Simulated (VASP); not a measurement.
Calculation: PBEsol GGA, VASP's PBE PAW potentials (set 64) (plane waves; VASP).

Input for VASP

### POSCAR
```
CuI
1
    0.0000000000     2.9724979407     2.9724979407
    2.9724979407     0.0000000000     2.9724979407
    2.9724979407     2.9724979407    -0.0000000000
Cu I
1 1
Direct
  0.0000000000   0.0000000000   0.0000000000
  0.2500000000   0.2500000000   0.2500000000
```

### KPOINTS
```
K-points
0
gamma
 8 8 8
0 0 0
```

**INCAR**
```
SYSTEM = CuI
PREC = Accurate; ENCUT = 500; LREAL = F
LASPH = T
EDIFF = 1E-6; NELM = 100; ALGO = Normal
LMAXMIX = 4
ISMEAR = 0; SIGMA = 0.05
GGA = PS
IBRION = 2; NSW = 40; ISIF = 3
EDIFFG = -0.02; PSTRESS = 50
LWAVE = F; LCHARG = F
```

POTCAR, in this order: Cu I (PBE.64 set). Program: vasp_std.

Output of the run:

**OUTCAR**
```
 ion  position               nearest neighbor table
   1  0.000  0.000  0.000-   2 2.57   2 2.57   2 2.57   2 2.57
   2  0.250  0.250  0.250-   1 2.57   1 2.57   1 2.57   1 2.57
  LATTYP: Found a face centered cubic cell.
 ALAT       =     5.9449958814
 Subroutine PRICEL returns:
 Original cell was already a primitive cell.
 Subroutine GETGRP returns: Found 24 space group operations
The static configuration has the point symmetry T_d .
The dynamic configuration has the point symmetry T_d .
 Subroutine INISYM returns: Found 24 space group operations
 Subroutine IBZKPT returns following result:
 Found     29 irreducible k-points:

 Following reciprocal coordinates:
            Coordinates               Weight
  0.000000  0.000000  0.000000      1.000000
  0.125000  0.000000  0.000000      8.000000
  0.250000  0.000000  0.000000      8.000000
  0.375000  0.000000  0.000000      8.000000
  0.500000  0.000000  0.000000      4.000000
  0.125000  0.125000  0.000000      6.000000
  0.250000  0.125000  0.000000     24.000000
  0.375000  0.125000  0.000000     24.000000
  0.500000  0.125000  0.000000     24.000000
 -0.375000  0.125000  0.000000     24.000000
 -0.250000  0.125000  0.000000     24.000000
 -0.125000  0.125000  0.000000     12.000000
  0.250000  0.250000  0.000000      6.000000
  0.375000  0.250000  0.000000     24.000000
  0.500000  0.250000  0.000000     24.000000
 -0.375000  0.250000  0.000000     24.000000
 -0.250000  0.250000  0.000000     12.000000
  0.375000  0.375000  0.000000      6.000000
  0.500000  0.375000  0.000000     24.000000
 -0.375000  0.375000  0.000000     12.000000
  0.500000  0.500000  0.000000      3.000000
  0.375000  0.250000  0.125000     24.000000
  0.500000  0.250000  0.125000     48.000000
 -0.375000  0.250000  0.125000     24.000000
  0.500000  0.375000  0.125000     24.000000
 -0.375000  0.375000  0.125000     48.000000
 -0.250000  0.375000  0.125000     24.000000
 -0.375000  0.500000  0.125000     12.000000
 -0.250000  0.500000  0.250000      6.000000
   k-points           NKPTS =     29   k-points in BZ     NKDIM =     29   number of bands    NBANDS=     13
   number of dos      NEDOS =    301   number of ions     NIONS =      2
   total plane-waves  NPLWV =  32768
   dimension x,y,z NGX =    32 NGY =   32 NGZ =   32
   dimension x,y,z NGXF=    64 NGYF=   64 NGZF=   64
   ions per type =               1   1
   PREC   = accura    normal or accurate (medium, high low for compatibility)
   ISTART =      0    job   : 0-new  1-cont  2-samecut
   ICHARG =      2    charge: 1-file 2-atom 10-const
   ISPIN  =      1    spin polarized calculation?
   LNONCOLLINEAR =      F non collinear calculations
   LSORBIT =      F    spin-orbit coupling
   INIWAV =      1    electr: 0-lowe 1-rand  2-diag
   ENCUT  =  500.0 eV  36.75 Ry    6.06 a.u.   7.66  7.66  7.66*2*pi/ulx,y,z
   NELM   =    100;   NELMIN=  2; NELMDL= -5     # of ELM steps
   EDIFF  = 0.1E-05   stopping-criterion for ELM
   LREAL  =      F    real-space projection
   NLSPLINE    = F    spline interpolate recip. space projectors
   LMAXMIX     =    4 max onsite mixed and CHGCAR
   VOSKOWN=      0    Vosko Wilk Nusair interpolation
   EDIFFG = -.2E-01   stopping-criterion for IOM
   NSW    =     40    number of steps for IOM
   NBLOCK =      1;   KBLOCK =     40    inner block; outer block
   IBRION =      2    ionic relax: 0-MD 1-quasi-New 2-CG
   NFREE  =      1    steps in history (QN), initial steepest desc. (CG)
   ISIF   =      3    stress and relaxation
   ISYM   =      2    0-nonsym 1-usesym 2-fastsym
   TEIN   =    0.0    initial temperature
   TEBEG  =    0.0;   TEEND  =   0.0 temperature during run
   SMASS  =  -3.00    Nose mass-parameter (am)
...
```

File OSZICAR:
```
       N       E                     dE             d eps       ncg     rms          rms(c)
DAV:   1     0.103435700590E+03    0.10344E+03   -0.78860E+03   754   0.144E+03
DAV:   2     0.774625415226E+00   -0.10266E+03   -0.96191E+02   774   0.266E+02
DAV:   3    -0.640702881276E+01   -0.71817E+01   -0.70846E+01  1032   0.821E+01
DAV:   4    -0.665396016405E+01   -0.24693E+00   -0.24681E+00   903   0.131E+01
DAV:   5    -0.666231786268E+01   -0.83577E-02   -0.83575E-02  1101   0.249E+00    0.628E+00
DAV:   6    -0.656792038074E+01    0.94397E-01   -0.56121E+00   772   0.691E+01    0.416E+00
DAV:   7    -0.632298673387E+01    0.24493E+00   -0.12249E+00   814   0.420E+01    0.184E+00
DAV:   8    -0.632632526335E+01   -0.33385E-02   -0.97305E-02  1119   0.648E+00    0.659E-01
DAV:   9    -0.632037348910E+01    0.59518E-02   -0.25423E-02   912   0.499E+00    0.235E-01
DAV:  10    -0.632047819721E+01   -0.10471E-03   -0.98336E-04   904   0.272E-01    0.188E-01
DAV:  11    -0.632036405802E+01    0.11414E-03   -0.67518E-04  1055   0.875E-01    0.390E-02
DAV:  12    -0.632038128545E+01   -0.17227E-04   -0.13248E-04  1183   0.975E-02    0.467E-02
DAV:  13    -0.632038211214E+01   -0.82669E-06   -0.14020E-06   575   0.194E-02
   1 F= -.46810985E+01 E0= -.46810985E+01  d E =-.468110E+01
       N       E                     dE             d eps       ncg     rms          rms(c)
DAV:   1    -0.107134640049E+02   -0.43931E+01   -0.57061E+01   764   0.186E+02    0.207E+01
DAV:   2    -0.115815861235E+02   -0.86812E+00   -0.89994E+01   754   0.284E+02    0.117E+01
DAV:   3    -0.643833987952E+01    0.51432E+01   -0.16799E+01   894   0.129E+02    0.347E+00
DAV:   4    -0.626787345250E+01    0.17047E+00   -0.38566E+00  1062   0.655E+01    0.283E+00
DAV:   5    -0.622663707439E+01    0.41236E-01   -0.13064E+00   949   0.332E+01    0.189E+00
DAV:   6    -0.621824680241E+01    0.83903E-02   -0.36623E-02  1186   0.378E+00    0.159E+00
DAV:   7    -0.620495124016E+01    0.13296E-01   -0.10120E-01   889   0.111E+01    0.698E-01
DAV:   8    -0.620351618948E+01    0.14351E-02   -0.56436E-03  1178   0.209E+00    0.193E-01
DAV:   9    -0.620347553087E+01    0.40659E-04   -0.43856E-04   983   0.160E-01    0.135E-01
DAV:  10    -0.620337454971E+01    0.10098E-03   -0.11800E-04  1162   0.374E-01    0.808E-02
DAV:  11    -0.620332856511E+01    0.45985E-04   -0.34710E-04  1012   0.655E-01    0.331E-02
DAV:  12    -0.620333001088E+01   -0.14458E-05   -0.68891E-05  1131   0.136E-01    0.192E-02
DAV:  13    -0.620332992413E+01    0.86747E-07   -0.78298E-07   432   0.254E-02
   2 F= -.47408973E+01 E0= -.47408973E+01  d E =-.597988E-01
       N       E                     dE             d eps       ncg     rms          rms(c)
DAV:   1    -0.649552661056E+01   -0.29220E+00   -0.40168E+00   754   0.545E+01    0.370E+00
DAV:   2    -0.633664747621E+01    0.15888E+00   -0.20264E+00   829   0.540E+01    0.140E+00
DAV:   3    -0.626881368830E+01    0.67834E-01   -0.40535E-01   779   0.220E+01    0.740E-01
DAV:   4    -0.625935028313E+01    0.94634E-02   -0.31808E-02  1109   0.333E+00    0.209E-01
DAV:   5    -0.625915027332E+01    0.20001E-03   -0.62988E-04  1026   0.252E-01    0.169E-01
DAV:   6    -0.625889916946E+01    0.25110E-03   -0.20710E-04  1213   0.517E-01    0.354E-02
DAV:   7    -0.625889442625E+01    0.47432E-05   -0.10631E-04   882   0.135E-01    0.114E-02
DAV:   8    -0.625889465375E+01   -0.22750E-06   -0.14526E-06   695   0.132E-02
   3 F= -.47521864E+01 E0= -.47521864E+01  d E =-.710879E-01
       N       E                     dE             d eps       ncg     rms          rms(c)
DAV:   1    -0.626510118307E+01   -0.62068E-02   -0.33359E-02   754   0.487E+00    0.357E-01
DAV:   2    -0.626389644480E+01    0.12047E-02   -0.20875E-02   779   0.502E+00    0.155E-01
DAV:   3    -0.626309869196E+01    0.79775E-03   -0.43033E-03   769   0.238E+00    0.627E-02
DAV:   4    -0.626302935716E+01    0.69335E-04   -0.23051E-04   869   0.150E-01    0.214E-02
DAV:   5    -0.626302547109E+01    0.38861E-05   -0.90635E-06  1073   0.840E-02    0.184E-02
DAV:   6    -0.626302358760E+01    0.18835E-05   -0.13522E-06   520   0.200E-02    0.687E-03
DAV:   7    -0.626302321419E+01    0.37340E-06   -0.87706E-07   453   0.275E-02
   4 F= -.47521998E+01 E0= -.47521998E+01  d E =-.711013E-01
```

File OUTCAR:
```
------------------------ aborting loop because EDIFF is reached ----------------------------------------
  FORCE on cell =-STRESS in cart. coord.  units (eV):
  Direction    XX          YY          ZZ          XY          YZ          ZX
  --------------------------------------------------------------------------------------
  Total        1.4868674      1.4868674      1.4868674      0.0000000      0.0000000      0.0000000
  in kB       49.2071852     49.2071852     49.2071852      0.0000000      0.0000000      0.0000000
  external PRESSURE =      -0.7928148 kB  Pullay stress =      50.0000000 kB
  volume of cell :       48.41
      direct lattice vectors                 reciprocal lattice vectors
    -0.000000000  2.892731328  2.892731328    -0.172847024  0.172847024  0.172847024
     2.892731328  0.000000000  2.892731328     0.172847024 -0.172847024  0.172847024
     2.892731328  2.892731328  0.000000000     0.172847024  0.172847024 -0.172847024
  FREE ENERGIE OF THE ION-ELECTRON SYSTEM (eV)
  ---------------------------------------------------
  free  energy   TOTEN  =        -6.2630232142 eV

  energy  without entropy=       -6.2630232142  energy(sigma->0) =       -6.26302321
  enthalpy is  TOTEN    =        -4.7521997729 eV   P V=        1.5108234413

 reached required accuracy - stopping structural energy minimisation
```
(Selected blocks of OUTCAR.)

**CONTCAR**
```
CuI
   1.00000000000000
    -0.0000000000000000    2.8927313279917106    2.8927313279917106
     2.8927313279917106    0.0000000000000000    2.8927313279917106
     2.8927313279917106    2.8927313279917106    0.0000000000000000
  Cu              I
     1     1
Direct
     0.0000000000000000    0.0000000000000000    0.0000000000000000
     0.2500000000000000    0.2500000000000000    0.2500000000000000
```

Energy and stress use the plane-wave basis of the starting cell.

The compound is CuI in the zinc blende structure. This run relaxes it under an external pressure of 5 GPa. Symmetry was kept, so distortions that lower it aren't found.
